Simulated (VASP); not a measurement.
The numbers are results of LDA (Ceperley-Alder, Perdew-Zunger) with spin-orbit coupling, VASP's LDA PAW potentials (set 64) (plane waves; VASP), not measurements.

A VASP calculation is set up with these files.

File KPOINTS:
```
Automatic mesh
0
Gamma
4 4 4
0 0 0
```

### INCAR
```
SYSTEM = Bi2TeSe2
PREC = Accurate
ENCUT = 300
EDIFF = 1E-6
NELM = 100
ALGO = Normal
LREAL = .FALSE.
LASPH = .TRUE.
ISMEAR = -1
SIGMA = 0.1
LMAXMIX = 4
LWAVE = .FALSE.
LCHARG = .FALSE.
ISIF = 2
LSORBIT = .TRUE.
LNONCOLLINEAR = .TRUE.
MAGMOM = 0.0 0.0 0.0 0.0 0.0 0.0 0.0 0.0 0.0 0.0 0.0 0.0 0.0 0.0 0.0
GGA_COMPAT = .FALSE.
LORBIT = 11
```

File POSCAR:
```
Bi2TeSe2
1
    2.0915000000     1.2075280000     9.7123330000
   -2.0915000000     1.2075280000     9.7123330000
    0.0000000000    -2.4150560000     9.7123330000
Bi Se Te
2 2 1
Direct
  0.3980600000   0.3980600000   0.3980600000
  0.6019400000   0.6019400000   0.6019400000
  0.2116000000   0.2116000000   0.2116000000
  0.7884000000   0.7884000000   0.7884000000
  0.0000000000   0.0000000000   0.0000000000
```

POTCAR, in this order: Bi_d Se Te (LDA.64 set). Program: vasp_ncl.

Output of the run:

### OUTCAR
```
 ion  position               nearest neighbor table
   1  0.398  0.398  0.398-   4 2.93   4 2.93   4 2.93   5 3.06   5 3.06   5 3.06
   2  0.602  0.602  0.602-   3 2.93   3 2.93   3 2.93   5 3.06   5 3.06   5 3.06
   3  0.212  0.212  0.212-   2 2.93   2 2.93   2 2.93
   4  0.788  0.788  0.788-   1 2.93   1 2.93   1 2.93
   5  0.000  0.000  0.000-   2 3.06   1 3.06   2 3.06   2 3.06   1 3.06   1 3.06
  LATTYP: Found a trigonal (rhomboedric) cell.
 ALAT       =    10.0080921470
 COS(alpha) =     0.9126539756
 Subroutine PRICEL returns:
 Original cell was already a primitive cell.
 Subroutine GETGRP returns: Found 12 space group operations
The static configuration has the point symmetry D_3d.
The dynamic configuration has the point symmetry D_3d.
The overall configuration has the point symmetry D_3d.
 Subroutine INISYM returns: Found 12 space group operations
 Subroutine IBZKPT returns following result:
 Found     13 irreducible k-points:

 Following reciprocal coordinates:
            Coordinates               Weight
  0.000000  0.000000  0.000000      1.000000
  0.250000 -0.000000  0.000000      6.000000
  0.500000 -0.000000  0.000000      3.000000
  0.250000  0.250000  0.000000      6.000000
...
```

File OSZICAR:
```
       N       E                     dE             d eps       ncg     rms          rms(c)
DAV:   1     0.408056328803E+03    0.40806E+03   -0.16751E+04  1480   0.118E+03
DAV:   2     0.267172991637E+02   -0.38134E+03   -0.37037E+03  1576   0.368E+02
DAV:   3    -0.219865583387E+02   -0.48704E+02   -0.46890E+02  1824   0.154E+02
DAV:   4    -0.242968216364E+02   -0.23103E+01   -0.22695E+01  1704   0.357E+01
DAV:   5    -0.244099653436E+02   -0.11314E+00   -0.11290E+00  2144   0.702E+00    0.674E+00
DAV:   6    -0.238470038774E+02    0.56296E+00   -0.13143E+00  2040   0.741E+00    0.498E+00
DAV:   7    -0.238485423275E+02   -0.15385E-02   -0.42925E-01  1632   0.298E+00    0.290E+00
DAV:   8    -0.238462250263E+02    0.23173E-02   -0.10642E-01  1808   0.163E+00    0.814E-01
DAV:   9    -0.238410720325E+02    0.51530E-02   -0.16846E-02  1752   0.780E-01    0.310E-01
DAV:  10    -0.238411787678E+02   -0.10674E-03   -0.42784E-03  1752   0.260E-01    0.143E-01
DAV:  11    -0.238411644046E+02    0.14363E-04   -0.35950E-04  1736   0.934E-02    0.691E-02
DAV:  12    -0.238411733854E+02   -0.89808E-05   -0.54424E-05  1760   0.618E-02    0.302E-02
DAV:  13    -0.238411730349E+02    0.35050E-06   -0.78763E-06  1616   0.185E-02
   1 F= -.23841173E+02 E0= -.23830384E+02  d E =-.215786E-01  mag=     0.0000     0.0000     0.0000
```

**OUTCAR**
```
------------------------ aborting loop because EDIFF is reached ----------------------------------------
  FORCE on cell =-STRESS in cart. coord.  units (eV):
  Direction    XX          YY          ZZ          XY          YZ          ZX
  --------------------------------------------------------------------------------------
  Total        0.5801006      0.5801006      0.3443071      0.0000000      0.0000000      0.0000000
  in kB        6.3151553      6.3151544      3.7482339      0.0000000      0.0000000      0.0000000
  external PRESSURE =       5.4595145 kB  Pullay stress =       0.0000000 kB
  volume of cell :      147.17
      direct lattice vectors                 reciprocal lattice vectors
     2.091500000  1.207528000  9.712333000     0.239062874  0.138023024  0.034320624
    -2.091500000  1.207528000  9.712333000    -0.239062874  0.138023024  0.034320624
     0.000000000 -2.415056000  9.712333000     0.000000000 -0.276046049  0.034320624
 POSITION                                       TOTAL-FORCE (eV/Angst)
 -----------------------------------------------------------------------------------
      0.00000      0.00000     11.59827         0.000000      0.000000      1.682441
      0.00000      0.00000     17.53873         0.000000      0.000000     -1.682441
      0.00000      0.00000      6.16539         0.000000      0.000000      0.502441
      0.00000      0.00000     22.97161         0.000000     -0.000000     -0.502441
      0.00000      0.00000      0.00000         0.000000      0.000000     -0.000000
 -----------------------------------------------------------------------------------
    total drift:                                0.000000      0.000000      0.000000
  FREE ENERGIE OF THE ION-ELECTRON SYSTEM (eV)
  ---------------------------------------------------
  free  energy   TOTEN  =       -23.8411730349 eV

  energy  without entropy=      -23.8195943944  energy(sigma->0) =      -23.83038371

 total charge

# of ion       s       p       d       tot
------------------------------------------
    1        1.596   1.168   9.955  12.719
    2        1.596   1.168   9.955  12.719
    3        1.501   2.207   0.019   3.727
    4        1.501   2.207   0.019   3.727
    5        1.396   2.032   0.042   3.470
--------------------------------------------------
tot          7.591   8.781  19.990  36.362

 magnetization (x)

# of ion       s       p       d       tot
------------------------------------------
    1       -0.000   0.000   0.000  -0.000
    2       -0.000   0.000   0.000   0.000
    3       -0.000   0.000   0.000   0.000
    4       -0.000   0.000   0.000   0.000
    5       -0.000   0.000   0.000  -0.000
--------------------------------------------------
tot         -0.000   0.000   0.000   0.000

 magnetization (y)

# of ion       s       p       d       tot
------------------------------------------
    1       -0.000   0.000   0.000  -0.000
    2        0.000   0.000   0.000   0.000
    3        0.000   0.000  -0.000  -0.000
    4        0.000   0.000   0.000   0.000
    5        0.000   0.000   0.000   0.000
--------------------------------------------------
tot          0.000   0.000   0.000   0.000

 magnetization (z)

# of ion       s       p       d       tot
------------------------------------------
    1        0.000   0.000   0.000   0.000
    2        0.000   0.000   0.000   0.000
    3        0.000   0.000   0.000   0.000
    4        0.000   0.000   0.000   0.000
    5        0.000   0.000   0.000   0.000
--------------------------------------------------
tot          0.000   0.000   0.000   0.000

 Ion:    1  E_soc:     -1.4194572

 Ion:    2  E_soc:     -1.4194572

 Ion:    3  E_soc:     -0.0515157

 Ion:    4  E_soc:     -0.0515157

 Ion:    5  E_soc:     -0.2026315
```
(Selected blocks of OUTCAR.)

File OUTCAR:
```
 val. band max:        5.2584191225   @ k =   0.5000   0.2500   0.2500

 cond. band min:       5.4436012946   @ k =   0.0000   0.0000   0.0000


 Fermi energy:         5.4380573296

 k-point     1 :       0.0000    0.0000    0.0000
  band No.  band energies     occupation
      1     -19.1392      1.00000
      2     -19.1392      1.00000
      3     -19.1384      1.00000
      4     -19.1384      1.00000
      5     -19.1290      1.00000
      6     -19.1290      1.00000
      7     -19.1271      1.00000
      8     -19.1271      1.00000
      9     -16.1746      1.00000
     10     -16.1746      1.00000
     11     -16.1705      1.00000
     12     -16.1705      1.00000
     13     -16.1571      1.00000
     14     -16.1571      1.00000
     15     -16.1550      1.00000
     16     -16.1550      1.00000
     17     -16.1512      1.00000
     18     -16.1512      1.00000
     19     -16.1462      1.00000
     20     -16.1462      1.00000
     21      -8.7605      1.00000
     22      -8.7605      1.00000
     23      -7.9099      1.00000
     24      -7.9099      1.00000
     25      -6.9901      1.00000
     26      -6.9901      1.00000
     27      -4.4617      1.00000
     28      -4.4617      1.00000
     29      -2.6264      1.00000
     30      -2.6264      1.00000
     31       2.5976      1.00000
     32       2.5976      1.00000
     33       3.1433      1.00000
     34       3.1433      1.00000
     35       3.6484      1.00000
     36       3.6484      1.00000
     37       3.8090      1.00000
     38       3.8090      1.00000
     39       3.9436      1.00000
     40       3.9436      1.00000
     41       4.0850      1.00000
     42       4.0850      1.00000
     43       4.2218      0.99999
     44       4.2218      0.99999
     45       4.6408      0.99966
     46       4.6408      0.99966
     47       5.1633      0.93977
     48       5.1633      0.93977
     49       5.4436      0.48614
     50       5.4436      0.48614
     51       6.4990      0.00002
...
```

At this cut-off the stress carries a Pulay error, which pulls relaxed volumes low.

The structure comes from a measured Bi2TeSe2 entry of the Crystallography Open Database, whose conditions weren't checked. Neither the cell nor the atoms were relaxed at this level, and forces of up to 1.68 eV/Å show that the atoms are far from equilibrium. Te is placed in the middle of the quintuple layer, a site that Se usually prefers in such compounds, so this ordering is doubtful and the gap and forces may not be those of the real material. The k-mesh is coarse (spacing up to 0.44 per Å, 2π included), so the numbers may not be converged in it. The run is one of a series of settings (GGA_COMPAT = .FALSE., LNONCOLLINEAR = .TRUE., LSORBIT = .TRUE., MAGMOM = 0.0 0.0 0.0 0.0 0.0 0.0 0.0 0.0 0.0 0.0 0.0 0.0 0.0 0.0 0.0, program vasp_ncl against the base run), some of them coarse on purpose.
